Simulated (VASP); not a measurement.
These are PBE GGA with D3 dispersion (zero damping), VASP's PBE PAW potentials (set 64) (plane waves; VASP) values and carry that method's errors.

VASP input:

### KPOINTS
```
K-points
0
Gamma
7 7 7
```

### INCAR
```
ALGO=Normal
EDIFF=1E-7
ENCUT=520
GGA=PE
ISIF=2
ISMEAR=0
IVDW=11
LASPH=T
LCHARG=F
LREAL=F
LWAVE=F
NELM=100
PREC=Accurate
SIGMA=0.05
SYSTEM=Li2S
```

File POSCAR:
```
Li2S
1
    0.0000000000     2.8254963702     2.8254963702
    2.8254963702     0.0000000000     2.8254963702
    2.8254963702     2.8254963702     0.0000000000
Li S
2 1
Direct
  0.2500000000   0.2500000000   0.2500000000
  0.7500000000   0.7500000000   0.7500000000
  0.0000000000   0.0000000000   0.0000000000
```

POTCAR, in this order: Li_sv S (PBE.64 set). Program: vasp_std.

What VASP printed:

OUTCAR:
```
 ion  position               nearest neighbor table
   1  0.250  0.250  0.250-   3 2.45   3 2.45   3 2.45   3 2.45
   2  0.750  0.750  0.750-   3 2.45   3 2.45   3 2.45   3 2.45
   3  0.000  0.000  0.000-   2 2.45   2 2.45   1 2.45   2 2.45   1 2.45   1 2.45   2 2.45   1 2.45
  LATTYP: Found a face centered cubic cell.
 ALAT       =     5.6509927404
 Subroutine PRICEL returns:
 Original cell was already a primitive cell.
 Subroutine GETGRP returns: Found 48 space group operations
The static configuration has the point symmetry O_h .
The dynamic configuration has the point symmetry O_h .
 Subroutine INISYM returns: Found 48 space group operations
 Subroutine IBZKPT returns following result:
 Found     20 irreducible k-points:

 Following reciprocal coordinates:
            Coordinates               Weight
  0.000000  0.000000  0.000000      1.000000
  0.142857  0.000000  0.000000      8.000000
  0.285714  0.000000  0.000000      8.000000
  0.428571  0.000000  0.000000      8.000000
  0.142857  0.142857  0.000000      6.000000
  0.285714  0.142857  0.000000     24.000000
  0.428571  0.142857  0.000000     24.000000
 -0.428571  0.142857  0.000000     24.000000
...
```

**OSZICAR**
```
       N       E                     dE             d eps       ncg     rms          rms(c)
DAV:   1     0.400627664846E+02    0.40063E+02   -0.56410E+03   400   0.117E+03
DAV:   2    -0.581028029821E+01   -0.45873E+02   -0.44045E+02   498   0.194E+02
DAV:   3    -0.120728274218E+02   -0.62625E+01   -0.62398E+01   712   0.584E+01
DAV:   4    -0.122874232117E+02   -0.21460E+00   -0.21449E+00   604   0.129E+01
DAV:   5    -0.122915880841E+02   -0.41649E-02   -0.41645E-02   598   0.160E+00    0.392E+00
DAV:   6    -0.119953232901E+02    0.29626E+00   -0.65705E-01   418   0.368E+00    0.301E+00
DAV:   7    -0.119801987857E+02    0.15125E-01   -0.19791E-01   558   0.222E+00    0.181E+00
DAV:   8    -0.119908347927E+02   -0.10636E-01   -0.32441E-02   520   0.126E+00    0.554E-01
DAV:   9    -0.119901530778E+02    0.68171E-03   -0.24079E-03   530   0.280E-01    0.201E-01
DAV:  10    -0.119907374852E+02   -0.58441E-03   -0.12984E-03   440   0.226E-01    0.114E-01
DAV:  11    -0.119907294203E+02    0.80649E-05   -0.69187E-05   570   0.619E-02    0.286E-02
DAV:  12    -0.119907353379E+02   -0.59176E-05   -0.10744E-05   444   0.238E-02    0.649E-03
DAV:  13    -0.119907350327E+02    0.30528E-06   -0.60429E-07   626   0.680E-03    0.567E-03
DAV:  14    -0.119907348759E+02    0.15673E-06   -0.12647E-07   386   0.329E-03    0.122E-03
DAV:  15    -0.119907349461E+02   -0.70174E-07   -0.34875E-08   238   0.189E-03
   1 F= -.12552482E+02 E0= -.12552482E+02  d E =-.442497E-14
```

OUTCAR:
```
------------------------ aborting loop because EDIFF is reached ----------------------------------------
 Edisp (eV)   -0.56175
  FORCE on cell =-STRESS in cart. coord.  units (eV):
  Direction    XX          YY          ZZ          XY          YZ          ZX
  --------------------------------------------------------------------------------------
  Total      -0.36360    -0.36360    -0.36360     0.00000    -0.00000     0.00000
  in kB     -12.91272   -12.91272   -12.91272     0.00000    -0.00000     0.00000
  external pressure =      -12.91 kB  Pullay stress =        0.00 kB
  volume of cell :       45.11
      direct lattice vectors                 reciprocal lattice vectors
     0.000000000  2.825496370  2.825496370    -0.176960057  0.176960057  0.176960057
     2.825496370  0.000000000  2.825496370     0.176960057 -0.176960057  0.176960057
     2.825496370  2.825496370  0.000000000     0.176960057  0.176960057 -0.176960057
 POSITION                                       TOTAL-FORCE (eV/Angst)
 -----------------------------------------------------------------------------------
      1.41275      1.41275      1.41275         0.000000      0.000000      0.000000
      4.23824      4.23824      4.23824        -0.000000     -0.000000     -0.000000
      0.00000      0.00000      0.00000         0.000000     -0.000000     -0.000000
 -----------------------------------------------------------------------------------
    total drift:                                0.000000     -0.000000      0.000000
  FREE ENERGIE OF THE ION-ELECTRON SYSTEM (eV)
  ---------------------------------------------------
  free  energy   TOTEN  =       -12.5524821116 eV

  energy  without entropy=      -12.5524821116  energy(sigma->0) =      -12.55248211
```
(Selected blocks of OUTCAR.)

The compound is Li2S in the antifluorite structure. This cell is one point of a volume scan, at 1.03 of the reference volume.
